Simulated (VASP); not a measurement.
Method: PBEsol GGA, VASP's PBE PAW potentials (set 64) (plane waves; VASP).

A VASP calculation is set up with these files.

### INCAR
```
ISIF  =  3   # ions, shape and volume
LREAL  =  F   # projection in real space or not
PREC  =  Accurate
MAGMOM  =  2.8 2.8 -0.1 -0.1
ISPIN  =  2   # spin-polarised
LASPH  =  T   # aspherical one-centre terms
GGA  =  PS   # PBEsol
SYSTEM  =  MnSb
ENCUT  =  480   # plane-wave cut-off (eV)
ISMEAR  =  1   # Methfessel-Paxton
LCHARG  =  F
NELM  =  100   # most electronic steps
LMAXMIX  =  4   # l cut-off of mixed one-centre charges
IBRION  =  2   # conjugate gradients
ALGO  =  Normal
EDIFFG  =  -0.01   # ionic stop
EDIFF  =  1E-7   # SCF stop (eV)
LWAVE  =  F
SIGMA  =  0.1   # width (eV)
NSW  =  40
LORBIT  =  10
PSTRESS  =  20
```

File POSCAR:
```
MnSb
1
    1.9890044047    -3.4450567586     0.0000000000
    1.9890044047     3.4450567586    -0.0000000000
    0.0000000000    -0.0000000000     5.4379427201
Mn Sb
2 2
Direct
  0.0000000000   0.0000000000   0.5000000000
  0.0000000000   0.0000000000   0.0000000000
  0.3333330000   0.6666670000   0.2500000000
  0.6666670000   0.3333330000   0.7500000000
```

File KPOINTS:
```
Automatic mesh
0
Gamma
8 8 6
0 0 0
```

POTCAR, in this order: Mn_pv Sb (PBE.64 set). Program: vasp_std.

Unless said otherwise, spin-orbit coupling is left out, though it shifts the bands of the heavy elements here.

### Question
Predict the energy per atom (σ→0), cell moment, volume per atom, band gap (on the k-mesh).

### Answer

```json
{
  "energy per atom (σ→0)": "-7.120 eV/atom",
  "cell_moment": "5.48 μB",
  "band gap (on the k-mesh)": "none (metal, semimetal or under 0.01 eV)",
  "volume_per_atom": "18.29 Å^3/atom"
}
```

OSZICAR:
```
...
DAV:   5    -0.284799603914E+02    0.98325E-03   -0.38628E-03  4471   0.545E-01    0.955E-02
DAV:   6    -0.284799782537E+02   -0.17862E-04   -0.93264E-05  4114   0.750E-02    0.606E-02
DAV:   7    -0.284799834300E+02   -0.51763E-05   -0.21060E-05  4254   0.323E-02    0.284E-02
DAV:   8    -0.284799844790E+02   -0.10490E-05   -0.35877E-06  4223   0.135E-02    0.746E-03
DAV:   9    -0.284799853259E+02   -0.84697E-06   -0.14507E-06  4173   0.828E-03    0.467E-03
DAV:  10    -0.284799856365E+02   -0.31058E-06   -0.24473E-07  2724   0.410E-03    0.169E-03
DAV:  11    -0.284799857221E+02   -0.85640E-07   -0.33948E-08  2007   0.118E-03
   3 F= -.27566792E+02 E0= -.27566999E+02  d E =-.741536E-02  mag=     5.4796
```

The compound is MnSb in the NiAs type structure. This run relaxes it under an external pressure of 2 GPa. F and E0 in the last line of OSZICAR include the pressure–volume term, which the energy per atom in the answer leaves out. Symmetry was kept, so distortions that lower it aren't found.
